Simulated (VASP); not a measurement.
Method: LDA (Ceperley-Alder, Perdew-Zunger), VASP's LDA PAW potentials (set 64) (plane waves; VASP).

VASP ran on this input.

POSCAR:
```
Sr atom
1
   12.0000000000     0.0000000000     0.0000000000
    0.0000000000    12.5000000000     0.0000000000
    0.0000000000     0.0000000000    13.0000000000
Sr
1
Direct
  0.0000000000   0.0000000000   0.0000000000
```

### INCAR
```
# general
SYSTEM   =  Sr atom
PREC     =  Normal
ENCUT    =  520
LREAL    =  F
LASPH    =  T
ISYM     =  0

# electronic loop
EDIFF    =  1E-6
NELM     =  200
ALGO     =  All
LMAXMIX  =  4

# smearing
ISMEAR   =  0
SIGMA    =  0.01

# spin
ISPIN    =  2
MAGMOM   =  0
NUPDOWN  =  0

# output
LWAVE    =  F
LCHARG   =  F
LORBIT   =  10
```

KPOINTS:
```
Automatic mesh
0
Gamma
1 1 1
0 0 0
```

POTCAR, in this order: Sr_sv (LDA.64 set). Program: vasp_gam. Read from the step before: WAVECAR.

The resulting files:

### OSZICAR
```
       N       E                     dE             d eps       ncg     rms           ort
SDA:   1    -0.810837990480E-02   -0.81084E-02    0.00000E+00     9   0.234E-07   0.000E+00
CGA:   2    -0.810839020403E-02   -0.10299E-07   -0.96705E-08     9   0.294E-08   0.156E-08
   1 F= -.81083902E-02 E0= -.81083902E-02  d E =-.193880E-83  mag=     0.0000
```

File OUTCAR:
```
------------------------ aborting loop because EDIFF is reached ----------------------------------------
  FORCE on cell =-STRESS in cart. coord.  units (eV):
  Direction    XX          YY          ZZ          XY          YZ          ZX
  --------------------------------------------------------------------------------------
  Total       -0.0322312     -0.0207200     -0.0142932      0.0000017      0.0000019     -0.0000016
  in kB       -0.0264821     -0.0170242     -0.0117437      0.0000014      0.0000016     -0.0000014
  external PRESSURE =      -0.0184167 kB  Pullay stress =       0.0000000 kB
  volume of cell :     1950.00
      direct lattice vectors                 reciprocal lattice vectors
    12.000000000  0.000000000  0.000000000     0.083333333  0.000000000  0.000000000
     0.000000000 12.500000000  0.000000000     0.000000000  0.080000000  0.000000000
     0.000000000  0.000000000 13.000000000     0.000000000  0.000000000  0.076923077
 POSITION                                       TOTAL-FORCE (eV/Angst)
 -----------------------------------------------------------------------------------
      0.00000      0.00000      0.00000         0.000002     -0.000003     -0.000007
 -----------------------------------------------------------------------------------
    total drift:                                0.000002     -0.000003     -0.000007
  FREE ENERGIE OF THE ION-ELECTRON SYSTEM (eV)
  ---------------------------------------------------
  free  energy   TOTEN  =        -0.0081083902 eV

  energy  without entropy=       -0.0081083902  energy(sigma->0) =       -0.00810839

 total charge

# of ion       s       p       d       tot
------------------------------------------
    1        2.160   5.606   0.000   7.766

 magnetization (x)

# of ion       s       p       d       tot
------------------------------------------
    1        0.000  -0.000   0.000   0.000
```
(Selected blocks of OUTCAR.)

OUTCAR:
```
 val. band max:       -3.4802167421   @ k =   0.0000   0.0000   0.0000

 cond. band min:      -1.2672972484   @ k =   0.0000   0.0000   0.0000


 Fermi energy:        -3.3432609523

 spin component 1

 k-point     1 :       0.0000    0.0000    0.0000
  band No.  band energies     occupation
      1     -40.6715      1.00000
      2     -22.6905      1.00000
      3     -22.6904      1.00000
      4     -22.6903      1.00000
      5      -3.4802      1.00000
      6      -1.2672      0.00000
      7      -1.2598      0.00000
      8      -1.2551      0.00000
      9      -1.2547      0.00000

 Fermi energy:        -3.3432609523

 spin component 2

 k-point     1 :       0.0000    0.0000    0.0000
  band No.  band energies     occupation
      1     -40.6715      1.00000
      2     -22.6905      1.00000
      3     -22.6904      1.00000
      4     -22.6903      1.00000
      5      -3.4802      1.00000
      6      -1.2673      0.00000
      7      -1.2641      0.00000
      8      -1.2555      0.00000
      9      -1.1565      0.00000
```

The atom is in its closed-shell 5s² singlet ground state. Both spin channels should then have the same levels: the differences among the empty ones (band 9 above all) are incomplete convergence, not a spin splitting.

The cell is a free atom in a box.
